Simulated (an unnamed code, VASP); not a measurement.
**W (100) in two plane-wave programs**

Aim: how closely do two programs agree when they are given the same cell, functional and k mesh? Of the first pair: The structure shown is the start of the unnamed-code relaxation below; VASP solves that cell, so the two are compared at the walk's first step.

Program: the unnamed code. Level of theory: plane waves, with VASP 6.6.1 beside it; r2SCAN. Results are calculated unless marked as measured.

### 1. The starting structure

The cell holds 5 atoms: 5 W. Cell: a = 3.160 Å, b = 3.160 Å, c = 24.320 Å, α = 90.0°, β = 90.0°, γ = 90.0°. Vacuum lies along c.

### 2. The unnamed code: relaxation, r2SCAN

The unnamed code runs on its default PAW (the set named soft_2) files.

The two programs are compared at the cell with which this relaxation starts, whose forces are those of its first step.

Input file input.yaml:

```yaml
crystal:
  lattice:
    - [3.16, 0.0, 0.0]
    - [0.0, 3.16, 0.0]
    - [0.0, 0.0, 24.32]
  atoms:
    - { symbol: W, position: [0.0, 0.0, 0.3700657895] }
    - { symbol: W, position: [0.5, 0.5, 0.4350328947] }
    - { symbol: W, position: [0.0, 0.0, 0.5] }
    - { symbol: W, position: [0.5, 0.5, 0.5649671053] }
    - { symbol: W, position: [0.0, 0.0, 0.6299342105] }
kpoints:
  mp_grid: { grid: [10, 10, 1] }
hamiltonian:
  xc: r2scan
scf:
  occupations: { method: fermi_dirac, width: 0.1 }
  convergence: { dr2_threshold: 1.0e-08 }
efield:
  axis: 3
  dipole_correction: true
  ramp_position: 0.97
  ramp_width: 0.06
relax:
  f_tol: 0.02
  max_steps: 60
  constraints: [{ sites: [0, 1] }]
output:
  write_potential: true
  write_density: true
  volumetric_format: npy
```

Started as:

```console
> dft run input.yaml --threads 4 --pin off --max-ram 12288MiB --backend cpu --events-out ev --progress --plain --runs-dir out
```

Numbers of over 12 decimals in the logs are rounded to 6 here.

Log:

```text
Engine: dft, aarch64-unknown-linux-gnu
Pseudopotentials: kind: paw
Pseudopotential: W, paw, valence charge 14, recommended cutoff 500 eV (meta_gga), W.paw
Functional definition: r2SCAN
  parameter k0 = 0.174
  parameter k1 = 0.065
  parameter a1 = 4.9479
  exchange = r2scan_x(k0 = k0, k1 = k1, a1 = a1)
  correlation = r2scan_c
Crystal: 5 atoms, lattice volume = 242.850 Å³
Basis set: ecut = 500 eV, 6117 PW (Γ), exchange–correlation on 96×96×720 points (64 copies of the dense FFT grid, shifted against one another)
Bands: 42, of which v1, the nominal top of the filled ones, is band 35 counted from 1 (34 counted from 0)
Symmetry: 8 space group operations
k-points: 21 of 100
Non-local potential: W, projectors of the file, l = 0: 3, l = 1: 2, l = 2: 2, l = 3: 1
PAW form: soft (Blöchl's): semilocal exchange-correlation on the pseudo side does not see the compensation charge
PAW frozen core: W, regenerated for the run's functional (the file was generated under x = pbe(κ = 0.804, μ = 0.219515), c = pbe(β = 0.066725))
PAW one-centre angular grid: W, 590 points (default); XC on 160 Gauss nodes
Initial density: superposition of atomic densities (neutral atoms: chi_scale 0, normalization atom), corrected by the library's trained network
Initial wavefunctions: pseudopotential atomic-orbital guess
Functional: x = r2scan, c = r2scan; τ floored in thin density (d = 2e-4 eV/Å³)
SCF iter   1: F=—  HF=-51980.702501 eV  |F-HF|=—  |Δ(HF+E_count)|=         —  Δρ=7.08e-3  dr2=5.33e-1  dr2_τ=2.30e-1  ethr=1.77e-3  p=0.000 e·Å  D=7.74e-15 V/Å  ΔV_dip=-0.00 eV  dr2_dipole=1.03e-7  V_vac-E_F(+/−)=4.49/4.49 eV  ⟨swp⟩=8.8  Hψ=4350  notcnv=0
efield: sawtooth ramp at fractional position 0.9700 (set: `efield.ramp_position`, or a place that a band, a saddle search or an elastic batch's reference lends), width 0.0600; the density the first Hamiltonian is built on has a dipole p = 0.000 e·Å; the dipole correction subtracts the counter field D = 7.74e-15 V/Å, which shifts the + side's vacuum level by -0.00 eV against the − side's; the planar-averaged density in the ramp window peaks in size at 1.3e-5 e/Å³
preconditioner: auto → LDOS  [metal: Δε(μ)=0.028 eV  Ē_g=4.493 eV  σ=0.100 eV  W_gap=0.07  n_scr=44 (ndim 8)  ℏωp=13.1 eV  f_vac=0.578  D(μ)=6.56/eV (n_scr^D=44)  β→1.0]
SCF iter   2: F=—  HF=-51980.722653 eV  |F-HF|=—  |Δ(HF+E_count)|=   2.02e-2  Δρ=4.56e-3  dr2=1.34e-1  dr2_τ=1.84e-2  ethr=7.61e-4  p=-0.000 e·Å  D=-1.03e-5 V/Å  ΔV_dip=0.00 eV  dr2_dipole=2.11e-7  V_vac-E_F(+/−)=4.23/4.23 eV  ⟨swp⟩=3.1  Hψ=1560  notcnv=0
SCF iter   3: F=—  HF=-51980.719888 eV  |F-HF|=—  |Δ(HF+E_count)|=   2.77e-3  Δρ=1.36e-3  dr2=1.26e-2  dr2_τ=1.71e-3  ethr=1.91e-4  p=-0.000 e·Å  D=-4.72e-6 V/Å  ΔV_dip=0.00 eV  dr2_dipole=1.64e-8  V_vac-E_F(+/−)=4.26/4.26 eV  ⟨swp⟩=2.0  Hψ=1334  notcnv=0
SCF iter   4: F=—  HF=-51980.720743 eV  |F-HF|=—  |Δ(HF+E_count)|=   8.55e-4  Δρ=4.17e-4  dr2=6.45e-4  dr2_τ=1.10e-4  ethr=1.80e-5  p=-0.000 e·Å  D=-3.39e-6 V/Å  ΔV_dip=0.00 eV  dr2_dipole=6.69e-10  V_vac-E_F(+/−)=4.24/4.24 eV  ⟨swp⟩=2.3  Hψ=1205  notcnv=0
SCF iter   5: F=—  HF=-51980.721090 eV  |F-HF|=—  |Δ(HF+E_count)|=   3.47e-4  Δρ=1.84e-4  dr2=8.16e-5  dr2_τ=1.28e-5  ethr=9.21e-7  p=-0.000 e·Å  D=-2.15e-6 V/Å  ΔV_dip=0.00 eV  dr2_dipole=3.28e-10  V_vac-E_F(+/−)=4.22/4.22 eV  ⟨swp⟩=3.3  Hψ=1678  notcnv=0
SCF iter   6: F=—  HF=-51980.721234 eV  |F-HF|=—  |Δ(HF+E_count)|=   1.44e-4  Δρ=7.42e-5  dr2=1.13e-5  dr2_τ=1.56e-6  ethr=1.17e-7  p=-0.000 e·Å  D=-1.07e-6 V/Å  ΔV_dip=0.00 eV  dr2_dipole=1.01e-11  V_vac-E_F(+/−)=4.21/4.21 eV  ⟨swp⟩=2.9  Hψ=1644  notcnv=0
SCF iter   7: F=—  HF=-51980.721257 eV  |F-HF|=—  |Δ(HF+E_count)|=   2.29e-5  Δρ=2.26e-5  dr2=8.99e-7  dr2_τ=4.70e-8  ethr=1.61e-8  p=-0.000 e·Å  D=-5.24e-7 V/Å  ΔV_dip=0.00 eV  dr2_dipole=9.57e-13  V_vac-E_F(+/−)=4.21/4.21 eV  ⟨swp⟩=3.4  Hψ=1700  notcnv=0
SCF iter   8: F=—  HF=-51980.721341 eV  |F-HF|=—  |Δ(HF+E_count)|=   8.44e-5  Δρ=5.42e-6  dr2=1.30e-7  dr2_τ=4.75e-9  ethr=1.28e-9  p=-0.000 e·Å  D=-1.90e-7 V/Å  ΔV_dip=0.00 eV  dr2_dipole=2.87e-13  V_vac-E_F(+/−)=4.21/4.21 eV  ⟨swp⟩=3.6  Hψ=1958  notcnv=0
SCF iter   9: F=—  HF=-51980.721341 eV  |F-HF|=—  |Δ(HF+E_count)|=   1.15e-7  Δρ=2.01e-6  dr2=2.54e-8  dr2_τ=1.02e-9  ethr=1.86e-10  p=-0.000 e·Å  D=-7.59e-8 V/Å  ΔV_dip=0.00 eV  dr2_dipole=7.86e-14  V_vac-E_F(+/−)=4.21/4.21 eV  ⟨swp⟩=2.8  Hψ=1594  notcnv=0
SCF iter  10: F=-51980.721341 eV  HF=-51980.721341 eV  |F-HF|=4.37e-10  |Δ(HF+E_count)|=   1.12e-8  Δρ=8.32e-7  dr2=4.20e-9  dr2_τ=2.03e-10  ethr=1.43e-11  p=-0.000 e·Å  D=-3.06e-8 V/Å  ΔV_dip=0.00 eV  dr2_dipole=1.26e-13  V_vac-E_F(+/−)=4.21/4.21 eV  ⟨swp⟩=11.4  Hψ=6670  notcnv=0
SCF 1 converged in 10 iterations: F = -51980.721341 eV  dr2 = 4.20e-9
  greatest PAW one-centre occupation: 0.999 electrons in one spin orbital (limit 2), on the W atom at site 4 (counted from 0), in its partial waves of l = 0
[...]
SCF iter   6: F=—  HF=-51980.895216 eV  |F-HF|=—  |Δ(HF+E_count)|=   3.89e-6  Δρ=1.49e-5  dr2=1.14e-6  dr2_τ=1.12e-7  ethr=1.76e-8  p=0.008 e·Å  D=5.59e-3 V/Å  ΔV_dip=-0.14 eV  dr2_dipole=2.41e-8  V_vac-E_F(+/−)=4.09/4.23 eV  ⟨swp⟩=2.4  Hψ=1333  notcnv=0
SCF iter   7: F=—  HF=-51980.895297 eV  |F-HF|=—  |Δ(HF+E_count)|=   8.04e-5  Δρ=5.45e-6  dr2=1.97e-7  dr2_τ=1.45e-8  ethr=1.64e-9  p=0.007 e·Å  D=5.49e-3 V/Å  ΔV_dip=-0.13 eV  dr2_dipole=9.74e-9  V_vac-E_F(+/−)=4.10/4.23 eV  ⟨swp⟩=3.0  Hψ=1621  notcnv=0
SCF iter   8: F=—  HF=-51980.895297 eV  |F-HF|=—  |Δ(HF+E_count)|=   6.97e-8  Δρ=2.21e-6  dr2=5.66e-8  dr2_τ=3.90e-9  ethr=2.82e-10  p=0.007 e·Å  D=5.44e-3 V/Å  ΔV_dip=-0.13 eV  dr2_dipole=1.57e-9  V_vac-E_F(+/−)=4.10/4.23 eV  ⟨swp⟩=2.8  Hψ=1546  notcnv=0
SCF iter   9: F=-51980.895297 eV  HF=-51980.895297 eV  |F-HF|=1.99e-9  |Δ(HF+E_count)|=   8.13e-9  Δρ=9.41e-7  dr2=6.08e-9  dr2_τ=8.79e-10  ethr=1.43e-11  p=0.007 e·Å  D=5.43e-3 V/Å  ΔV_dip=-0.13 eV  dr2_dipole=2.01e-11  V_vac-E_F(+/−)=4.10/4.23 eV  ⟨swp⟩=9.6  Hψ=6958  notcnv=0
SCF 5 converged in 9 iterations: F = -51980.895297 eV  dr2 = 6.08e-9
relax step   5: F+E_penalty+E_count = -51980.89529678 eV  Δ(F+E_penalty+E_count) = -2.264e-3 eV  max|allowed force component| = 6.886e-3 eV/Å  Δτ_max = 0.0256 Å  (9 SCF iters, accepted)
NSCF: frozen V_eff on 21 k-points
the search or the solves at the SCF's close seem to have found levels that the self-consistency loop had missed (the run counts 1). By its estimate they hold under 1e-12 electrons; where the run keeps them, the occupations were computed again with them
iter 1 solved again at ethr=8.68e-12 eV; its pass at ethr=3.10e-3 eV (dr2=6.07e-9 eV) is discarded
SCF iter   1: F=—  HF=-51980.895297 eV  |F-HF|=—  |Δ(HF+E_count)|=         —  Δρ=9.41e-7  dr2=6.08e-9  dr2_τ=8.79e-10  ethr=8.68e-12  p=0.007 e·Å  D=5.43e-3 V/Å  ΔV_dip=-0.13 eV  dr2_dipole=2.01e-11  V_vac-E_F(+/−)=4.10/4.23 eV  ⟨swp⟩=1.0  Hψ=3713  notcnv=0
efield: sawtooth ramp at fractional position 0.9700 (kept from the solve that this one continues, or follows in the run), width 0.0600; the density the first Hamiltonian is built on has a dipole p = 0.007 e·Å; the dipole correction subtracts the counter field D = 5.43e-3 V/Å, which shifts the + side's vacuum level by -0.13 eV against the − side's; the planar-averaged density in the ramp window peaks in size at 6.0e-7 e/Å³
preconditioner: auto → LDOS  [metal: Δε(μ)=0.086 eV  Ē_g=4.567 eV  σ=0.100 eV  W_gap=0.20  n_scr=44 (ndim 8)  ℏωp=13.1 eV  f_vac=0.583  D(μ)=5.89/eV (n_scr^D=36)  β→1.0]
SCF iter   2: F=-51980.895297 eV  HF=-51980.895297 eV  |F-HF|=5.64e-9  |Δ(HF+E_count)|=   2.28e-9  Δρ=8.84e-7  dr2=6.57e-9  dr2_τ=6.21e-10  ethr=8.68e-12  p=0.007 e·Å  D=5.42e-3 V/Å  ΔV_dip=-0.13 eV  dr2_dipole=5.40e-10  V_vac-E_F(+/−)=4.10/4.23 eV  ⟨swp⟩=10.9  Hψ=6388  notcnv=0
SCF 6 converged in 2 iterations: F = -51980.895297 eV  dr2 = 6.57e-9
NSCF: frozen V_eff on 21 k-points
the band table was solved once a step of the walk had ended and its energy, with any forces and stress, was formed, with the checks that follow a solve (4375 applications of the Hamiltonian). They found nothing against the state; the energy, forces and stress were not computed again (output.eigenvalues in the input reference)
WARN: The output density's exchange-correlation potential varies sharply where the density is thin. Do not read a vacuum level from v_tot or v_xc, or from such a field of the output density. On a cell that repeats whose density bears no net charge and no dipole along the vacuum's axis use v_es (v_loc + v_h of the components); under efield.dipole_correction with no amplitude use v_es + v_field, which holds any externa [...]
SCF converged after 2 iterations
Free energy (F): -51980.895297 eV
Harris-Foulkes:  -51980.895297 eV  (|F-HF|=5.64e-9)
Internal energy: -51980.707934 eV  (E = F + TS)
E sigma→0 (E₀):  -51980.801615 eV
Entropy (-TS):   -0.187363 eV (-37.473 meV/atom)
Fermi energy:    4.588037 eV
Dipole field:    D = 0.005452 V/Å  (p = 0.007317 e·Å, saw-weighted, corrected)
Work function:   Φ+ = 4.0965 eV   Φ− = 4.2291 eV
Levels:          The Fermi level and band energies are counted from a zero that moves with the ramp; work functions are not
--- Per-component energies (eV) ---
  E_band       = -1709.505304
  E_kinetic    = 2244.056299
  E_local      = -86756.332311  (includes V_loc(G=0)·N_el)
  E_nonlocal   = 11.979445
  E_hartree    = 42340.211893
  E_xc         = -1237.966331
  E_vxc        = -1290.175337  (∫ρ·V_xc dr)
  E_paw        = -42966.628913  (= ΣΔE_a)
  E_vpaw       = -666.839190  (= ΣTr[D̂ρ^β])
  E_aug_tail   = -0.000253  (compensation charges beyond the density's cutoff)
  E_vtau       = 67.367739  (kinetic-family band-sum trace: ∫τ·v_τ [+ j·A + Jᵃ·Aᵃ] dr)
  E_efield     = 0.000020  (sawtooth field / dipole correction)
  E_vefield    = 0.010543  (∫n·V_field dr)
  E_ewald      = 34386.911960
  E_core_change = -2.939744  (= ΣΔE_core)
  E_smearing   = -0.187363  (= −TS)
  E_closure    = 0.000000  (closes the sum)
  Σ components = -51980.895297   (vs F -51980.895297, Δ=0.00e0)
--- Forces (eV/Å), atoms counted from 1 ---
  atom   1  W      0.00000000     0.00000000     1.51362786
  atom   2  W     -0.00000000     0.00000000    -1.50722713
  atom   3  W     -0.00000000     0.00000000    -0.00184552
  atom   4  W      0.00000000    -0.00000000     0.00227287
  atom   5  W     -0.00000000    -0.00000000    -0.00687859
  max |Σ_I F_I| component: 5.05e-5 eV/Å
--- Band table (eV; the first three rows and the last of 21) ---
  k-point 0: bands = [... 31 lower, 3.8611, 3.8611, 4.2873, 4.4319, 4.5965, 4.6455, 4.6455, 4.6901, ... 3 higher]
  k-point 1: bands = [... 31 lower, 3.9148, 3.9287, 4.0441, 4.1782, 4.4696, 4.8163, 5.3190, 5.4146, ... 3 higher]
  k-point 2: bands = [... 31 lower, 3.5611, 3.6813, 3.8732, 3.8886, 5.0016, 5.3901, 5.4096, 5.6923, ... 3 higher]
  k-point 20: bands = [... 31 lower, 3.4824, 3.4824, 6.3830, 6.3830, 6.5974, 6.7498, 6.9997, 6.9997, ... 3 higher]
--- Relaxed structure (5 steps of the walk, 5 accepted, 0 SCFs on fresh bases) ---
  F+E_penalty+E_count = -51980.89529678 eV   max|allowed force component| = 6.886e-3 eV/Å
  atoms:
    - { symbol: W, position: [0.0, 0.0, 0.3700657895] }
    - { symbol: W, position: [0.500000, 0.500000, 0.435033] }
    - { symbol: W, position: [-1.4510349756259761e-18, 0.0, 0.499030] }
    - { symbol: W, position: [0.500000, 0.500000, 0.566356] }
    - { symbol: W, position: [-9.085479580254069e-18, 0, 0.623858] }
```

Elapsed: 66 s, on 4 threads of Arm Neoverse V1, shared host; peak memory 1 GiB.

(Continued in part 2 of 2.)

[Lines on the potential files, build, host, timing and source positions are cut from VASP's logs without a mark.]

[Logs are printed without paths, hosts, clocks, repeated set-up lines and the standing remarks that a program may print on its own settings, such as how far it seeks lower states.]

[Hosts, paths, dates, database ids (printed as entryN), source tags and the programs' standing remarks are cut or masked in the printed files.]

[VASP runs that did not converge can be left out without a line of their own.]
